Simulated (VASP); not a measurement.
An input for the unnamed code (written as the equivalent of a VASP run, and not itself run):

Unnamed-code input:
```yaml
crystal:
  lattice:
    - [0.0000000, 2.9970634, 2.8771808]
    - [2.8771808, 0.0000000, 2.8771808]
    - [2.8771808, 2.9970634, 0.0000000]
  atoms:
    - { symbol: Pb, position: [0.0000000, 1.0000000, 0.0000000] }
    - { symbol: F, position: [0.2500000, 0.2500000, 0.2500000] }
    - { symbol: F, position: [0.7500000, 0.7500000, 0.7500000] }
kpoints:
  mp_grid: { grid: [6, 6, 6] }
hamiltonian:
  xc: pbe
  pseudopotentials: { kind: paw }
scf:
  occupations: { method: gaussian, width: 0.05 }
  max_iter: 100
output: { forces: true, stress: true, eigenvalues: true }
```

Q: Write the VASP files for the same calculation (PBE).

A: One answer among several that fit: 
File KPOINTS:
```
Automatic mesh
0
Gamma
6 6 6
0 0 0
```

**INCAR**
```
SYSTEM = PbF2
PREC = Accurate
ENCUT = 600
EDIFF = 1E-7
NELM = 100
ALGO = Normal
LREAL = .FALSE.
LASPH = .TRUE.
ISMEAR = 0
SIGMA = 0.05
GGA = PE
LMAXMIX = 4
LWAVE = .FALSE.
LCHARG = .FALSE.
ISIF = 2
```

**POSCAR**
```
PbF2
1
    0.0000000000     2.9970633668     2.8771808321
    2.8771808321     0.0000000000     2.8771808321
    2.8771808321     2.9970633668     0.0000000000
Pb F
1 2
Direct
  0.0000000000   1.0000000000   0.0000000000
  0.2500000000   0.2500000000   0.2500000000
  0.7500000000   0.7500000000   0.7500000000
```

POTCAR, in this order: Pb_d F (PBE.64 set). Program: vasp_std.

Limits of the translation: each code has its own PAW files, so the cut-off isn't converted (ENCUT is set for VASP's; basis.ecutwfc is left out, and the unnamed code then takes the one that its files recommend); the unnamed code stops its SCF on the density residual and VASP on the energy change (EDIFF).

The compound is PbF2 in the fluorite structure, the β form. This cell was strained or had an atom moved on purpose.
